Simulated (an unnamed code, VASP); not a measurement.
# SiC in two plane-wave programs, part 2 of 2

Wanted: the spread between two codes on one cell, functional and k mesh. The cell is generated by rule, not measured, and may not be a known phase. The cell is taken from a series of runs on this material, whose earlier steps may have relaxed, scaled, displaced or heated it; both programs get it as it stands.

VASP 6.6.1 and the unnamed code.

So far: Set-up; the unnamed code: zone-centre phonons, PBEsol.

### 3. VASP: zone-centre phonons, PBEsol

Level of this step: PBEsol; plane waves and PAW (Si, C); invented cell (VASP).

The same cell, functional, mesh and smearing now go to VASP, with its own data sets.

Lines of VASP's logs that name or quote its potential files are left out.

INCAR

```
SYSTEM = SiC
PREC = Accurate
ENCUT = 600
EDIFF = 1E-08
NELM = 120
ISMEAR = 1
SIGMA = 0.2
LREAL = .FALSE.
ALGO = Normal
GGA = PS
NBANDS = 10
LORBIT = 11
LWAVE = .FALSE.
LCHARG = .FALSE.
ISIF = 2
IBRION = 8
LASPH = .TRUE.
GGA_COMPAT = .FALSE.
KPAR = 2
```

POSCAR

```
SiC
1.0
    2.6224102767      0.0000000000      0.0000000000
    0.0000000000      2.6224102767      0.0000000000
    0.0000000000      0.0000000000      2.6224102767
Si C
1 1
Direct
    0.0000000000      0.0000000000      0.0000000000
    0.5000000000      0.5000000000      0.5000000000
```

KPOINTS

```
Automatic mesh
0
Gamma
16 16 16
0 0 0
```

The projector-augmented-wave data sets are Si and C (PBE family, release 64).

On the command line:

```bash
> mpirun -np 2 vasp_std
```

Numbers of over 12 decimals in the logs are rounded to 6 here.

The log of the run:

```text
[banner, memory and clock lines left out]
running    2 mpi-ranks, on    1 nodes
 distrk:  each k-point on    1 cores,    2 groups
 distr:  one band on    1 cores,    1 groups

 POSCAR found type information on POSCAR SiC
 POSCAR found :  2 types and       2 ions
|                                                                             |
|               ----> ADVICE to this user running VASP <----                  |
|                                                                             |
|     You enforced a specific xc type in the INCAR file but a different       |
|     [... a line on the potential file left out ...]
|     I HOPE YOU KNOW WHAT YOU ARE DOING!                                     |
|                                                                             |

 LDA part: xc-table for (Slater+PW92), standard interpolation
 POSCAR, INCAR and KPOINTS ok, starting setup
 FFT: planning ... GRIDC
 FFT: planning ... GRID_SOFT
 FFT: planning ... GRID
 WAVECAR not read
 entering main loop
       N       E                     dE             d eps       ncg     rms          rms(c)
DAV:   1     0.443336830763E+01    0.44334E+01   -0.43912E+03  3460   0.773E+02
DAV:   2    -0.119129899657E+02   -0.16346E+02   -0.15613E+02  4392   0.105E+02
DAV:   3    -0.123801005446E+02   -0.46711E+00   -0.45885E+00  4028   0.146E+01
DAV:   4    -0.123812874438E+02   -0.11869E-02   -0.11864E-02  4188   0.868E-01
DAV:   5    -0.123812898677E+02   -0.24239E-05   -0.24237E-05  3854   0.327E-02    0.519E+00
DAV:   6    -0.119416699338E+02    0.43962E+00   -0.20843E+00  3670   0.623E+00    0.245E+00
DAV:   7    -0.119347137359E+02    0.69562E-02   -0.47263E-02  3796   0.163E+00    0.118E+00
DAV:   8    -0.119292930238E+02    0.54207E-02   -0.65389E-03  3614   0.547E-01    0.129E-01
DAV:   9    -0.119290917895E+02    0.20123E-03   -0.52123E-04  4302   0.113E-01    0.592E-02
DAV:  10    -0.119290899227E+02    0.18668E-05   -0.18235E-05  3742   0.361E-02    0.500E-03
DAV:  11    -0.119290894230E+02    0.49976E-06   -0.80268E-07  3958   0.511E-03    0.263E-03
DAV:  12    -0.119290891610E+02    0.26199E-06   -0.92479E-08  3818   0.210E-03    0.253E-04
DAV:  13    -0.119290891603E+02    0.67496E-09   -0.11886E-09  2280   0.259E-04
   1 F= -.11929089E+02 E0= -.11928681E+02  d E =-.122543E-02
 Linear response reoptimize wavefunctions to high precision
DAV:   1    -0.119290891619E+02   -0.15455E-08   -0.12212E-10  2308   0.847E-05
DAV:   2    -0.119290891619E+02   -0.56843E-13   -0.56479E-12  2164   0.217E-05
 Linear response DOF=           2
 Linear response progress:
  Degree of freedom:   1/  2
       N       E                     dE             d eps       ncg     rms          rms(c)
RMM:   1    -0.122659142976E-01   -0.12266E-01    0.23659E-02 17140   0.816E-01
RMM:   2    -0.126284282784E-01   -0.36251E-03   -0.24248E-04 12824   0.119E-01    0.720E-02
RMM:   3    -0.125934855066E-01    0.34943E-04   -0.28364E-05 13313   0.330E-02    0.401E-02
RMM:   4    -0.126207822900E-01   -0.27297E-04   -0.17584E-05 13256   0.259E-02    0.939E-03
RMM:   5    -0.126202484629E-01    0.53383E-06   -0.41262E-07 13668   0.470E-03    0.793E-04
RMM:   6    -0.126216174336E-01   -0.13690E-05    0.16137E-09 13779   0.387E-04    0.358E-04
RMM:   7    -0.126224667840E-01   -0.84935E-06   -0.67030E-10 14020   0.203E-04    0.549E-05
RMM:   8    -0.126223305501E-01    0.13623E-06    0.10955E-09 14587   0.926E-05    0.114E-05
RMM:   9    -0.126223639239E-01   -0.33374E-07   -0.14405E-08 14677   0.788E-05    0.532E-07
RMM:  10    -0.126223629988E-01    0.92511E-09    0.16526E-08 12510   0.749E-05    0.827E-08
 first order change of Fermi-energy   0.78243E-03
 force on displaced ion       1 direction 1 :   3.658  -0.000   0.000
 Linear response progress:
  Degree of freedom:   2/  2
       N       E                     dE             d eps       ncg     rms          rms(c)
RMM:   1    -0.105026161588E+00   -0.10503E+00    0.75767E-02 16520   0.184E+00
RMM:   2    -0.106715291607E+00   -0.16891E-02   -0.12665E-03 12688   0.271E-01    0.100E-01
RMM:   3    -0.107091139840E+00   -0.37585E-03   -0.17400E-04 12743   0.817E-02    0.501E-02
RMM:   4    -0.107586609193E+00   -0.49547E-03   -0.97265E-05 13201   0.564E-02    0.154E-02
RMM:   5    -0.107606600195E+00   -0.19991E-04   -0.10503E-06 13687   0.863E-03    0.982E-04
RMM:   6    -0.107613463085E+00   -0.68629E-05   -0.49027E-08 13781   0.998E-04    0.460E-04
RMM:   7    -0.107613403993E+00    0.59092E-07   -0.28696E-08 14078   0.366E-04    0.719E-05
RMM:   8    -0.107613350228E+00    0.53766E-07   -0.25701E-08 14637   0.171E-04    0.130E-05
RMM:   9    -0.107613281573E+00    0.68655E-07   -0.20175E-08 14509   0.152E-04    0.804E-07
RMM:  10    -0.107613277045E+00    0.45278E-08   -0.21977E-08 12520   0.149E-04    0.252E-07
 first order change of Fermi-energy  -0.73292E-03
 force on displaced ion       2 direction 1 :   3.658  -0.000  -0.000
 Linear response finished
```

OUTCAR, selected parts (step 3):

```text
ion  position               nearest neighbor table
   1  0.000  0.000  0.000-   2 2.27   2 2.27   2 2.27   2 2.27   2 2.27   2 2.27   2 2.27   2 2.27

  LATTYP: Found a simple cubic cell.
 ALAT       =     2.6224102767

 Subroutine GETGRP returns: Found 48 space group operations
 (whereof 48 operations were pure point group operations)

The static configuration has the point symmetry O_h .

 Found    165 irreducible k-points:

   k-points           NKPTS =    165   k-points in BZ     NKDIM =    165   number of bands    NBANDS=     10

   dimension x,y,z NGX =    24 NGY =   24 NGZ =   24
   dimension x,y,z NGXF=    48 NGYF=   48 NGZF=   48

   ENCUT  =  600.0 eV  44.10 Ry    6.64 a.u.   5.24  5.24  5.24*2*pi/ulx,y,z

   NELECT =       8.0000    total number of electrons

 k-points in reciprocal lattice and weights: Automatic mesh
   0.00000000  0.00000000  0.00000000       0.000
   0.06250000  0.00000000  0.00000000       0.001
   0.12500000  0.00000000  0.00000000       0.001
   0.18750000  0.00000000  0.00000000       0.001
   0.25000000  0.00000000  0.00000000       0.001
   0.31250000  0.00000000  0.00000000       0.001
   0.37500000  0.00000000  0.00000000       0.001
   0.43750000  0.00000000  0.00000000       0.001
   0.50000000  0.00000000  0.00000000       0.001
[...]
0.50000000  0.50000000  0.43750000       0.001
   0.50000000  0.50000000  0.50000000       0.000

 average (electrostatic) potential at core
       1 -78.5673       2 -44.1320

  Total       -0.0185322     -0.0185322     -0.0185322      0.0000000     -0.0000000      0.0000000
  in kB       -1.6464028     -1.6464028     -1.6464028      0.0000000     -0.0000000      0.0000000
  external PRESSURE =      -1.6464028 kB  Pullay stress =       0.0000000 kB

  energy-cutoff  :      600.00
  volume of cell :       18.03
      direct lattice vectors                 reciprocal lattice vectors
     2.622410277  0.000000000  0.000000000     0.381328585  0.000000000  0.000000000
     0.000000000  2.622410277  0.000000000     0.000000000  0.381328585  0.000000000
     0.000000000  0.000000000  2.622410277     0.000000000  0.000000000  0.381328585

 POSITION                                       TOTAL-FORCE (eV/Angst)
 -----------------------------------------------------------------------------------
      0.00000      0.00000      0.00000         0.000000      0.000000      0.000000
      1.31121      1.31121      1.31121         0.000000      0.000000      0.000000
 -----------------------------------------------------------------------------------
    total drift:                                0.000000     -0.000000     -0.000000

 Eigenvectors and eigenvalues of the dynamical matrix
 ----------------------------------------------------

   1 f  =    0.000114 THz     0.000717 2PiTHz    0.003807 cm-1     0.000472 meV
             X         Y         Z           dx          dy          dz
      0.000000  0.000000  0.000000    -0.706302   -0.420736    0.156759
      1.311205  1.311205  1.311205    -0.461883   -0.275139    0.102512

   2 f  =    0.000114 THz     0.000717 2PiTHz    0.003807 cm-1     0.000472 meV
             X         Y         Z           dx          dy          dz
      0.000000  0.000000  0.000000     0.440881   -0.594620    0.390518
      1.311205  1.311205  1.311205     0.288313   -0.388849    0.255378

   3 f  =    0.000114 THz     0.000717 2PiTHz    0.003807 cm-1     0.000472 meV
             X         Y         Z           dx          dy          dz
      0.000000  0.000000  0.000000    -0.084945    0.412143    0.723448
      1.311205  1.311205  1.311205    -0.055550    0.269519    0.473096

   4 f/i=   10.308904 THz    64.772757 2PiTHz  343.868038 cm-1    42.634184 meV
             X         Y         Z           dx          dy          dz
      0.000000  0.000000  0.000000     0.547308    0.000000   -0.000000
      1.311205  1.311205  1.311205    -0.836931    0.000000    0.000000

   5 f/i=   10.308904 THz    64.772757 2PiTHz  343.868038 cm-1    42.634184 meV
             X         Y         Z           dx          dy          dz
      0.000000  0.000000  0.000000    -0.000000    0.547308   -0.000000
      1.311205  1.311205  1.311205    -0.000000   -0.836931   -0.000000

   6 f/i=   10.308904 THz    64.772757 2PiTHz  343.868038 cm-1    42.634184 meV
             X         Y         Z           dx          dy          dz
      0.000000  0.000000  0.000000     0.000000    0.000000   -0.547308
      1.311205  1.311205  1.311205     0.000000   -0.000000    0.836931

 ELASTIC MODULI CONTR FROM IONIC RELAXATION (kBar)
 Direction    XX          YY          ZZ          XY          YZ          ZX
 --------------------------------------------------------------------------------
 XX           0.0000      0.0000      0.0000      0.0000      0.0000      0.0000
 YY           0.0000      0.0000      0.0000      0.0000      0.0000      0.0000
 ZZ           0.0000      0.0000      0.0000      0.0000      0.0000      0.0000
 XY           0.0000      0.0000      0.0000      0.0000      0.0000      0.0000
 YZ           0.0000      0.0000      0.0000      0.0000      0.0000      0.0000
 ZX           0.0000      0.0000      0.0000      0.0000      0.0000      0.0000
 --------------------------------------------------------------------------------
```

### 4. Side by side

Known differences besides the potentials themselves: VASP's run holds the zone centre alone; the cutoff is 1115.67 eV in the unnamed code and 600 eV in VASP. Total energies have different zeros and are not compared.

The two programs side by side:

| quantity | unnamed code | VASP | difference |
| --- | --- | --- | --- |
| optical mode 1 to 3 (imaginary, printed as negative) (cm⁻¹) | -343.0 | -343.9 | +0.8 |

Modes are paired by rising frequency, not by their patterns, so a pair may set unlike modes beside each other; they are those without the splitting of longitudinal modes.

### 5. What came out

```yaml
r_m_s_difference_of_the_optical_zone_centre_modes_each_program_s_sorted_by_frequency_zone_centre_phonons_pbesol: 0.84 cm⁻¹
```

What this shows: The r.m.s. difference of the optical zone-centre modes, each program's sorted by frequency is 0.84 cm⁻¹ (zone-centre phonons, PBEsol). Such differences can come from data sets, numerical settings and the points named under the comparisons, not from the functional's error against experiment.

[Lines on the potential files, build, host, timing and source positions are cut from VASP's logs without a mark.]

[Logs are printed without paths, hosts, clocks, repeated set-up lines and the standing remarks that a program may print on its own settings, such as how far it seeks lower states.]

[Hosts, paths, dates, database ids (printed as entryN), source tags and the programs' standing remarks are cut or masked in the printed files.]

[VASP runs that did not converge can be left out without a line of their own.]
